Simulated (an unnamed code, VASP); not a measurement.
# Cross-check of Te2Pt (1T-PtTe2, 1 layer) between VASP and the unnamed code

Aim: how closely do two programs agree when they are given the same cell, functional and k mesh? The structure shown is the start of the unnamed-code relaxation below; VASP solves that cell, so the two are compared at the walk's first step.

Calculated with the unnamed code; plane waves, with VASP 6.6.1 beside it; PBE and PBE with D3(BJ).

## 1. The structure

The cell holds 3 atoms: 2 Te and 1 Pt. Cell: a = 4.020 Å, b = 4.020 Å, c = 19.448 Å, α = 90.0°, β = 90.0°, γ = 120.0°. Vacuum lies along c.

## 2. The unnamed code: relaxation, PBE

The unnamed code runs on its default PAW (the set named soft_2) files.

The two programs are compared at the cell with which this relaxation starts, whose forces are those of its first step.

input.yaml reads:

```yaml
crystal:
  lattice:
    - [4.02, 0.0, 0.0]
    - [-2.01, 3.4814221232, 0.0]
    - [0.0, 0.0, 19.4483267756]
  atoms:
    - { symbol: Te, position: [0.6666666667, 0.3333333333, 0.4370555934] }
    - { symbol: Pt, position: [0.0, 0.0, 0.5] }
    - { symbol: Te, position: [0.3333333333, 0.6666666667, 0.5629444066] }
kpoints:
  mp_grid: { grid: [6, 6, 1] }
hamiltonian:
  xc: pbe
scf:
  occupations: { method: fermi_dirac, width: 0.05 }
  convergence: { dr2_threshold: 1.0e-08 }
efield:
  axis: 3
  dipole_correction: true
  ramp_position: 0.97
  ramp_width: 0.04
relax:
  f_tol: 0.01
  cell: { fix: [c, alpha, beta] }
output:
  write_potential: true
  write_density: true
  volumetric_format: npy
```

Launch:

```sh
dft run input.yaml --threads 8 --pin off --max-ram 16384MiB --backend cpu --events-out ev --progress --plain --runs-dir out
```

Numbers of over 12 decimals in the logs are rounded to 6 here.

What it wrote:

```text
Warning: relax.cell: scf.convergence.dr2_threshold = 1e-8 eV is looser than the 3e-10 eV advised for a relaxation that steers and ends on the stress (1e-10 eV for each atom of the cell: 3). What an SCF threshold leaves in a stress goes as its square root, and in the free energy as the threshold itself, and one threshold admits the most on a small cell: [figures from the program's tests cut] Set scf.convergence.dr2_threshold to 3e-10 eV or tighter. The threshold is an SCF's pass mark: one that does not reach it within its budget of iterations ends unconverged, or closes short of it on a stop that the run arms, and scf.convergence.dr2_threshold's page says what that costs each kind of run
Engine: dft, aarch64-unknown-linux-gnu
Pseudopotentials: kind: paw
Pseudopotential: Te, paw, valence charge 16, recommended cutoff 420 eV (normal), Te.paw
Pseudopotential: Pt, paw, valence charge 18, recommended cutoff 420 eV (normal), Pt.paw
Functional definition: PBE
  parameter kappa = 0.804
  parameter beta = 0.066725
  exchange = pbe_x(kappa = kappa, mu = beta*pi^2/3)
  correlation = pbe_c(beta = beta)
Crystal: 3 atoms, lattice volume = 272.185 Å³
Basis set: ecut = 420 eV, 5357 PW (Γ), exchange–correlation on 54×54×270 points (8 copies of the dense FFT grid, shifted against one another)
Bands: 30, of which v1, the nominal top of the filled ones, is band 25 counted from 1 (24 counted from 0)
Symmetry: 6 space group operations
k-points: 7 of 36 (time reversal used)
Non-local potential: Te, projectors of the file, l = 0: 2, l = 1: 2, l = 2: 2, l = 3: 2
Non-local potential: Pt, projectors of the file, l = 0: 3, l = 1: 2, l = 2: 2, l = 3: 1
PAW form: soft (Blöchl's): semilocal exchange-correlation on the pseudo side does not see the compensation charge
PAW one-centre angular grid: Te, 590 points (default); XC on 64 Gauss nodes
PAW one-centre angular grid: Pt, 590 points (default); XC on 64 Gauss nodes
Initial density: superposition of atomic densities (neutral atoms: chi_scale 0, normalization atom), corrected by the library's trained network
Initial wavefunctions: pseudopotential atomic-orbital guess
Functional: x = pbe(κ = 0.804, μ = 0.219515), c = pbe(β = 0.066725)
SCF iter   1: F=—  HF=-26483.694797 eV  |F-HF|=—  |Δ(HF+E_count)|=         —  Δρ=1.79e-3  dr2=1.03e-2  ethr=1.77e-3  p=0.000 e·Å  D=5.45e-5 V/Å  ΔV_dip=-0.00 eV  dr2_dipole=3.36e-7  V_vac-E_F(+/−)=4.31/4.31 eV  ⟨swp⟩=8.6  Hψ=1034  notcnv=0
efield: sawtooth ramp at fractional position 0.9700 (set: `efield.ramp_position`, or a place that a band, a saddle search or an elastic batch's reference lends), width 0.0400; the density the first Hamiltonian is built on has a dipole p = 0.000 e·Å; the dipole correction subtracts the counter field D = 5.45e-5 V/Å, which shifts the + side's vacuum level by -0.00 eV against the − side's; the planar-averaged density in the ramp window peaks in size at 1.0e-5 e/Å³
preconditioner: auto → Resta (q_TF=auto, 2.057 Å⁻¹)  ε∞=2.4  [insulator: Δε(μ)=1.098 eV  Ē_g=8.808 eV  σ=0.050 eV  W_gap=1.00  n_scr=54 (ndim 8)  ℏωp=10.6 eV  f_vac=0.686  D(μ)=0.00/eV (n_scr^D=0)  ε∞_Penn≈2.4  vacuum switching on, ρ_ref=5.6e-3 e/Å³]
SCF iter   2: F=—  HF=-26483.692044 eV  |F-HF|=—  |Δ(HF+E_count)|=   2.75e-3  Δρ=7.95e-4  dr2=3.96e-3  ethr=2.05e-5  p=-0.000 e·Å  D=-1.00e-4 V/Å  ΔV_dip=0.00 eV  dr2_dipole=1.37e-6  V_vac-E_F(+/−)=4.28/4.28 eV  ⟨swp⟩=3.3  Hψ=543  notcnv=0
SCF iter   3: F=—  HF=-26483.691850 eV  |F-HF|=—  |Δ(HF+E_count)|=   1.94e-4  Δρ=5.22e-4  dr2=7.69e-4  ethr=7.92e-6  p=0.000 e·Å  D=1.40e-4 V/Å  ΔV_dip=-0.00 eV  dr2_dipole=1.44e-6  V_vac-E_F(+/−)=4.25/4.25 eV  ⟨swp⟩=2.1  Hψ=300  notcnv=0
SCF iter   4: F=—  HF=-26483.691927 eV  |F-HF|=—  |Δ(HF+E_count)|=   7.66e-5  Δρ=1.53e-4  dr2=5.77e-5  ethr=1.54e-6  p=-0.000 e·Å  D=-1.11e-4 V/Å  ΔV_dip=0.00 eV  dr2_dipole=1.12e-6  V_vac-E_F(+/−)=4.24/4.24 eV  ⟨swp⟩=2.0  Hψ=308  notcnv=0
SCF iter   5: F=—  HF=-26483.691962 eV  |F-HF|=—  |Δ(HF+E_count)|=   3.53e-5  Δρ=5.38e-5  dr2=5.31e-5  ethr=1.15e-7  p=0.001 e·Å  D=3.78e-4 V/Å  ΔV_dip=-0.01 eV  dr2_dipole=1.31e-5  V_vac-E_F(+/−)=4.24/4.24 eV  ⟨swp⟩=2.0  Hψ=295  notcnv=0
SCF iter   6: F=—  HF=-26483.691948 eV  |F-HF|=—  |Δ(HF+E_count)|=   1.43e-5  Δρ=2.10e-5  dr2=2.77e-6  ethr=1.06e-7  p=-0.000 e·Å  D=-7.56e-5 V/Å  ΔV_dip=0.00 eV  dr2_dipole=4.13e-7  V_vac-E_F(+/−)=4.24/4.24 eV  ⟨swp⟩=2.0  Hψ=236  notcnv=0
SCF iter   7: F=—  HF=-26483.692025 eV  |F-HF|=—  |Δ(HF+E_count)|=   7.69e-5  Δρ=6.75e-6  dr2=2.45e-7  ethr=5.54e-9  p=-0.000 e·Å  D=-1.78e-5 V/Å  ΔV_dip=0.00 eV  dr2_dipole=2.01e-8  V_vac-E_F(+/−)=4.24/4.24 eV  ⟨swp⟩=2.0  Hψ=275  notcnv=0  defer=1
[...]
Initial wavefunctions: pseudopotential atomic-orbital guess (no wavefunctions were taken with the density)
iter 1 solved again at ethr=1.16e-6 eV; its pass at ethr=3.10e-3 eV (dr2=5.78e-4 eV) is discarded
SCF iter   1: F=—  HF=-26484.008454 eV  |F-HF|=—  |Δ(HF+E_count)|=         —  Δρ=3.57e-5  dr2=9.15e-8  ethr=1.16e-6  p=0.000 e·Å  D=5.62e-6 V/Å  ΔV_dip=-0.00 eV  dr2_dipole=2.21e-10  V_vac-E_F(+/−)=4.34/4.34 eV  ⟨swp⟩=3.3  Hψ=1530  notcnv=0
efield: sawtooth ramp at fractional position 0.9700 (set: `efield.ramp_position`, or a place that a band, a saddle search or an elastic batch's reference lends), width 0.0400; the density the first Hamiltonian is built on has a dipole p = 0.000 e·Å; the dipole correction subtracts the counter field D = 5.62e-6 V/Å, which shifts the + side's vacuum level by -0.00 eV against the − side's; the planar-averaged density in the ramp window peaks in size at 4.6e-6 e/Å³
eigensolver tolerance schedule: the retry pair's looser diagonalisation over-reported the residual by 6307.30 of it (diagonalisation noise at an unbounded share of the residual, at the tolerance the schedule requests for it); recorded, not acted on — ethr = c·dr2/N_el stays at c = 1.0e-1
preconditioner: auto → Resta (q_TF=auto, 2.056 Å⁻¹)  ε∞=2.6  [insulator: Δε(μ)=0.997 eV  Ē_g=8.234 eV  σ=0.050 eV  W_gap=1.00  n_scr=54 (ndim 8)  ℏωp=10.5 eV  f_vac=0.670  D(μ)=0.00/eV (n_scr^D=0)  ε∞_Penn≈2.6  vacuum switching on, ρ_ref=4.9e-3 e/Å³]
SCF iter   2: F=—  HF=-26484.008934 eV  |F-HF|=—  |Δ(HF+E_count)|=   4.80e-4  Δρ=1.80e-5  dr2=3.57e-8  ethr=1.83e-10  p=0.000 e·Å  D=2.28e-6 V/Å  ΔV_dip=-0.00 eV  dr2_dipole=5.52e-10  V_vac-E_F(+/−)=4.34/4.34 eV  ⟨swp⟩=4.3  Hψ=598  notcnv=0
SCF iter   3: F=—  HF=-26484.009102 eV  |F-HF|=—  |Δ(HF+E_count)|=   1.68e-4  Δρ=7.33e-6  dr2=2.35e-8  ethr=7.13e-11  p=0.000 e·Å  D=8.47e-6 V/Å  ΔV_dip=-0.00 eV  dr2_dipole=2.58e-9  V_vac-E_F(+/−)=4.34/4.34 eV  ⟨swp⟩=3.6  Hψ=381  notcnv=0
SCF iter   4: F=—  HF=-26484.009159 eV  |F-HF|=—  |Δ(HF+E_count)|=   5.70e-5  Δρ=1.84e-6  dr2=1.76e-8  ethr=4.69e-11  p=-0.000 e·Å  D=-1.24e-6 V/Å  ΔV_dip=0.00 eV  dr2_dipole=4.54e-9  V_vac-E_F(+/−)=4.34/4.34 eV  ⟨swp⟩=3.1  Hψ=281  notcnv=0
SCF iter   5: F=-26484.009166 eV  HF=-26484.009164 eV  |F-HF|=1.97e-6  |Δ(HF+E_count)|=   4.96e-6  Δρ=8.32e-7  dr2=2.11e-9  ethr=2.00e-11  p=0.000 e·Å  D=5.21e-6 V/Å  ΔV_dip=-0.00 eV  dr2_dipole=1.14e-10  V_vac-E_F(+/−)=4.34/4.34 eV  ⟨swp⟩=10.4  Hψ=1381  notcnv=0
SCF 6 converged in 5 iterations: F = -26484.009166 eV  dr2 = 2.11e-9
relax step   6: F+E_penalty+E_count = -26484.00916569 eV  Δ(F+E_penalty+E_count) = -4.914e-5 eV  max|allowed force component| = 2.190e-3 eV/Å  Δτ_max = 0.0000 Å  P = -0.006 GPa  Ω = 273.101 Å³  fix = [c, alpha, beta]  reactions: c -0.004 GPa  stress off target by 6.71e-3 GPa on what of the cell is left free  SCF on the basis re-selected at this cell (its energy is not comparable with the rows above)  (5 SCF iters)
basis re-selected at this cell: Δ(F+E_penalty+E_count) = -4.914e-5 eV, ΔP = -0.001 GPa vs the last step (what re-selecting the basis moved, of the pressure what is left beyond the Pulay correction that the steps carried, after the strain that the cell walked since its last selection, with what the two solves' SCF thresholds leave and, on support functions, any second-order correction that the steps lacked; it is no m [...]
WARN: The input density's exchange-correlation potential varies sharply where the density is thin. Do not read a vacuum level from v_tot or v_xc, or from such a field of the output density. On a cell that repeats whose density bears no net charge and no dipole along the vacuum's axis use v_es (v_loc + v_h of the components); under efield.dipole_correction with no amplitude use v_es + v_field, which holds any external [...]
SCF converged after 5 iterations
Free energy (F): -26484.009166 eV
Harris-Foulkes:  -26484.009164 eV  (|F-HF|=1.97e-6)
Internal energy: -26484.009152 eV  (E = F + TS)
E sigma→0 (E₀):  -26484.009159 eV
Entropy (-TS):   -0.000014 eV (-0.005 meV/atom)
Fermi energy:    0.516386 eV
Dipole field:    D = -0.000007 V/Å  (p = -0.000011 e·Å, saw-weighted, corrected)
Work function:   Φ+ = 4.3386 eV   Φ− = 4.3385 eV
Levels:          The Fermi level and band energies are counted from a zero that moves with the ramp; work functions are not
--- Per-component energies (eV) ---
  E_band       = -1351.387329
  E_kinetic    = 998.404797
  E_local      = -36464.961328  (includes V_loc(G=0)·N_el)
  E_nonlocal   = -421.773531
  E_hartree    = 18048.581151
  E_xc         = -510.139249
  E_vxc        = -510.750845  (∫ρ·V_xc dr)
  E_paw        = -18779.165640  (= ΣΔE_a)
  E_vpaw       = -1049.473923  (= ΣTr[D̂ρ^β])
  E_aug_tail   = -0.000132  (compensation charges beyond the density's cutoff)
  E_efield     = 0.000000  (sawtooth field / dipole correction)
  E_vefield    = 0.000069  (∫n·V_field dr)
  E_ewald      = 10645.044781
  E_smearing   = -0.000014  (= −TS)
  E_closure    = -0.000000  (closes the sum)
  Σ components = -26484.009166   (vs F -26484.009166, Δ=0.00e0)
--- Forces (eV/Å), atoms counted from 1 ---
  atom   1  Te    -0.00000000     0.00000000     0.00219029
  atom   2  Pt    -0.00000000    -0.00000000    -0.00000103
  atom   3  Te     0.00000000    -0.00000000    -0.00218798
  max |Σ_I F_I| component: 1.28e-6 eV/Å
--- Stress (GPa, compression-positive) ---
       -0.006707       0.000000      -0.000000
        0.000000      -0.006707       0.000000
       -0.000000       0.000000      -0.003609
  P = ⅓ Tr σ = -0.0057 GPa (-0.057 kbar)
--- Band table (eV; the first three rows and the last of 7) ---
  k-point 0: bands = [... 21 lower, -1.8112, -0.5549, 0.0585, 0.0585, 2.3890, 2.3890, 3.8653, 4.1609, ... 1 higher]
  k-point 1: bands = [... 21 lower, -2.3169, -0.6675, -0.2376, -0.1818, 1.0554, 2.1060, 4.4906, 4.6588, ... 1 higher]
  k-point 2: bands = [... 21 lower, -2.7206, -1.8504, -1.1989, -0.8476, 1.2693, 2.0671, 3.4919, 5.2949, ... 1 higher]
  k-point 6: bands = [... 21 lower, -2.9793, -2.3658, -1.5753, -1.5753, 1.1553, 1.1553, 4.4887, 6.6566, ... 1 higher]
--- Relaxed structure (5 steps of the walk, 5 accepted, 1 SCFs on fresh bases) ---
  F+E_penalty+E_count = -26484.00916569 eV   max|allowed force component| = 2.190e-3 eV/Å   (the final SCF, on the basis selected at the relaxed cell)
  cell:  # Å, volume = 273.1012 Å³
    - [4.026757, 0, 0]
    - [-2.013378, 3.487274, 0]
    - [0, 0, 19.4483267756]
  atoms:
    - { symbol: Te, position: [0.666667, 0.333333, 0.428653] }
    - { symbol: Pt, position: [0, 0, 0.500000] }
    - { symbol: Te, position: [0.333333, 0.666667, 0.571347] }
```

Elapsed: 6.8 s, on 8 threads of Arm Neoverse V1, shared host; peak memory 0.62 GiB.

## 3. VASP: single point, PBE, start cell

The same cell, functional, mesh and smearing now go to VASP, with its own data sets.

Lines of VASP's logs that name or quote its potential files are left out.

INCAR reads:

```
SYSTEM = Te2Pt
PREC = Accurate
ENCUT = 400
EDIFF = 1E-06
NELM = 120
ISMEAR = -1
SIGMA = 0.05
LREAL = .FALSE.
ALGO = Normal
GGA = PE
NBANDS = 17
LASPH = .TRUE.
LORBIT = 11
LWAVE = .FALSE.
LCHARG = .FALSE.
ISIF = 2
LDIPOL = .TRUE.
IDIPOL = 3
DIPOL = 0.5 0.5 0.5
LVHAR = .TRUE.
GGA_COMPAT = .FALSE.
EFERMI = MIDGAP
NELMDL = -8
KPAR = 2
```

POSCAR reads:

```
Te2Pt
1.0
    4.0200000000      0.0000000000      0.0000000000
   -2.0100000000      3.4814220000      0.0000000000
    0.0000000000      0.0000000000     19.4483270000
Te Pt
2 1
Direct
    0.6666666667      0.3333333333      0.4370555884
    0.3333333333      0.6666666667      0.5629444116
    0.0000000000      0.0000000000      0.4999999743
```

KPOINTS reads:

```
Automatic mesh
0
Gamma
6 6 1
0 0 0
```

Potentials, in the order of the species: Te and Pt (PBE family, release 64).

Launch:

```sh
mpirun -np 2 vasp_std
```

What it wrote:

```text
[banner, memory and clock lines left out]
running    2 mpi-ranks, on    1 nodes
 distrk:  each k-point on    1 cores,    2 groups
 distr:  one band on    1 cores,    1 groups

 POSCAR found type information on POSCAR TePt
 POSCAR found :  2 types and       3 ions
 LDA part: xc-table for (Slater+PW92), standard interpolation
 POSCAR, INCAR and KPOINTS ok, starting setup
 FFT: planning ... GRIDC
 FFT: planning ... GRID_SOFT
 FFT: planning ... GRID
 WAVECAR not read
 entering main loop
       N       E                     dE             d eps       ncg     rms          rms(c)
DAV:   1     0.138506581107E+03    0.13851E+03   -0.61930E+03   238   0.760E+02
DAV:   2    -0.168120953876E+01   -0.14019E+03   -0.13336E+03   352   0.154E+02
DAV:   3    -0.134265431160E+02   -0.11745E+02   -0.11672E+02   289   0.536E+01
DAV:   4    -0.136672900831E+02   -0.24075E+00   -0.24061E+00   355   0.834E+00
DAV:   5    -0.136700502625E+02   -0.27602E-02   -0.27601E-02   346   0.819E-01
DAV:   6    -0.136701248230E+02   -0.74560E-04   -0.74560E-04   363   0.871E-02
DAV:   7    -0.136701273338E+02   -0.25108E-05   -0.25108E-05   377   0.136E-02
DAV:   8    -0.136701274366E+02   -0.10274E-06   -0.10267E-06   292   0.201E-03    0.138E+01
DAV:   9    -0.132979779852E+02    0.37215E+00   -0.26889E+00   269   0.136E+01    0.899E+00
DAV:  10    -0.132309503757E+02    0.67028E-01   -0.92884E-01   273   0.855E+00    0.320E+00
DAV:  11    -0.131702393384E+02    0.60711E-01   -0.12727E-01   295   0.338E+00    0.695E-01
DAV:  12    -0.131682889876E+02    0.19504E-02   -0.37317E-02   265   0.144E+00    0.290E-01
DAV:  13    -0.131683788043E+02   -0.89817E-04   -0.16743E-03   321   0.298E-01    0.338E-01
DAV:  14    -0.131685230730E+02   -0.14427E-03   -0.12835E-04   313   0.725E-02    0.893E-02
DAV:  15    -0.131684041469E+02    0.11893E-03   -0.30204E-04   255   0.153E-01    0.352E-02
DAV:  16    -0.131684248987E+02   -0.20752E-04   -0.62706E-05   272   0.481E-02    0.431E-02
DAV:  17    -0.131684341649E+02   -0.92662E-05   -0.14915E-06   234   0.758E-03    0.299E-02
DAV:  18    -0.131684481064E+02   -0.13942E-04   -0.29117E-06   222   0.836E-03    0.908E-03
DAV:  19    -0.131684572681E+02   -0.91617E-05   -0.27623E-06   248   0.106E-02    0.136E-02
DAV:  20    -0.131684594244E+02   -0.21563E-05   -0.73025E-07   224   0.469E-03    0.129E-02
DAV:  21    -0.131684604942E+02   -0.10698E-05   -0.10513E-07   239   0.160E-03    0.341E-03
DAV:  22    -0.131684611042E+02   -0.61007E-06   -0.52147E-08   216   0.116E-03
   1 F= -.13168461E+02 E0= -.13168456E+02  d E =-.110936E-04
```

Hardware: 2 MPI ranks of Intel Xeon Platinum 8488C (Sapphire Rapids), shared host.

From OUTCAR (step 3):

```text
ion  position               nearest neighbor table
   1  0.667  0.333  0.437-   3 2.62   3 2.62   3 2.62   2 3.37   2 3.37   2 3.37
   2  0.333  0.667  0.563-   3 2.62   3 2.62   3 2.62   1 3.37   1 3.37   1 3.37
   3  0.000  0.000  0.500-   1 2.62   1 2.62   1 2.62   2 2.62   2 2.62   2 2.62

  LATTYP: Found a hexagonal cell.
 ALAT       =     4.0200000000
 C/A-ratio  =     4.8378922886

 Subroutine GETGRP returns: Found 12 space group operations
 (whereof 12 operations were pure point group operations)

The static configuration has the point symmetry D_3d.

 Found      7 irreducible k-points:

   k-points           NKPTS =      7   k-points in BZ     NKDIM =      7   number of bands    NBANDS=     17

   dimension x,y,z NGX =    28 NGY =   28 NGZ =  128
   dimension x,y,z NGXF=    56 NGYF=   56 NGZF=  256

   ENCUT  =  400.0 eV  29.40 Ry    5.42 a.u.   6.56  6.56 31.72*2*pi/ulx,y,z

   NELECT =      22.0000    total number of electrons

 k-points in reciprocal lattice and weights: Automatic mesh
   0.00000000  0.00000000  0.00000000       0.028
   0.16666667  0.00000000  0.00000000       0.167
   0.33333333  0.00000000  0.00000000       0.167
   0.50000000  0.00000000  0.00000000       0.083
   0.16666667  0.16666667  0.00000000       0.167
   0.33333333  0.16666667  0.00000000       0.333
   0.33333333  0.33333333  0.00000000       0.056

 dipolmoment           0.000000      0.000000      0.000003 electrons x Angstroem

 average (electrostatic) potential at core
       1 -95.9564       2 -95.9564       3 -76.0095

 E-fermi :  -0.7008

 k-point     1 :       0.0000    0.0000    0.0000
  band No.  band energies     occupation
    ...
      7      -5.0135      2.00000
      8      -2.9569      2.00000
      9      -1.8026      2.00000
     10      -1.5096      2.00000
     11      -1.5096      2.00000
     12       1.2258      0.00000
     13       1.2258      0.00000
     14       2.4347      0.00000
     15       2.6615      0.00000
     16       3.5417      0.00000
    ...

 k-point     2 :       0.1667    0.0000    0.0000
  band No.  band energies     occupation
    ...
      7      -5.1570      2.00000
      8      -3.6907      2.00000
      9      -2.2188      2.00000
     10      -1.9272      2.00000
     11      -1.2695      1.99998
     12      -0.1743      0.00005
     13       0.9731      0.00000
     14       2.9758      0.00000
     15       3.2329      0.00000
     16       3.3654      0.00000
    ...

 k-point     3 :       0.3333    0.0000    0.0000
  band No.  band energies     occupation
    ...
      7      -5.2201      2.00000
      8      -4.3986      2.00000
      9      -3.3689      2.00000
     10      -3.1111      2.00000
     11      -1.8941      2.00000
     12       0.0424      0.00000
     13       1.0637      0.00000
     14       2.1858      0.00000
     15       3.9224      0.00000
     16       4.2870      0.00000
    ...

  Total        4.6442723      4.6442720      4.7766005     -0.0000000      0.0000000      0.0000000
  in kB       27.3377829     27.3377810     28.1167119     -0.0000000      0.0000000      0.0000000
  external PRESSURE =      27.5974253 kB  Pullay stress =       0.0000000 kB

  energy-cutoff  :      400.00
  volume of cell :      272.19
      direct lattice vectors                 reciprocal lattice vectors
     4.020000000  0.000000000  0.000000000     0.248756219  0.143619475  0.000000000
    -2.010000000  3.481422000  0.000000000     0.000000000  0.287238950  0.000000000
     0.000000000  0.000000000 19.448327000     0.000000000  0.000000000  0.051418305

 POSITION                                       TOTAL-FORCE (eV/Angst)
 -----------------------------------------------------------------------------------
      2.01000      1.16047      8.50000        -0.000000     -0.000000     -1.957685
     -0.00000      2.32095     10.94833         0.000000      0.000000      1.957685
      0.00000      0.00000      9.72416         0.000000      0.000000      0.000000
 -----------------------------------------------------------------------------------
    total drift:                               -0.000000      0.000000      0.000413

  FREE ENERGIE OF THE ION-ELECTRON SYSTEM (eV)
  ---------------------------------------------------
  free  energy   TOTEN  =       -13.1684611042 eV

  energy  without entropy=      -13.1684500106  energy(sigma->0) =      -13.16845556

 vacuum level on the upper side and lower side of the slab         3.549         3.549

 total charge
# of ion       s       p       d       tot
------------------------------------------
    1        1.387   1.934   0.071   3.392
    2        1.387   1.934   0.071   3.392
    3        0.708   0.763   8.117   9.589
--------------------------------------------------
tot          3.482   4.632   8.258  16.373

[... 3 further parts left out ...]
```

## 4. Comparison

Known differences besides the potentials themselves: the data sets hold 50 valence electrons in the unnamed code (on its default PAW (the set named soft_2) files) and 22 in VASP; the cutoff is 420 eV in the unnamed code and 400 eV in VASP. Total energies have different zeros and are not compared.

Forces (eV/Å; atoms numbered as in POSCAR):

```
atom       unnamed x, y, z          VASP x, y, z
 Te1  0.000, 0.000, -1.977  0.000, 0.000, -1.958
 Te2   0.000, 0.000, 1.977   0.000, 0.000, 1.958
 Pt3   0.000, 0.000, 0.000   0.000, 0.000, 0.000
```

The forces differ by 9.0 meV/Å r.m.s., which is 1.0 % of the r.m.s. force of 0.923 eV/Å (both taken over all components). Where the cell holds vacuum, a pressure given here is an average over it and none of the material.

(Part 1 of 2 ends here.)

[Lines on the potential files, build, host, timing and source positions are cut from VASP's logs without a mark.]

[Logs are printed without paths, hosts, clocks, repeated set-up lines and the standing remarks that a program may print on its own settings, such as how far it seeks lower states.]

[Hosts, paths, dates, database ids (printed as entryN), source tags and the programs' standing remarks are cut or masked in the printed files.]

[VASP runs that did not converge can be left out without a line of their own.]
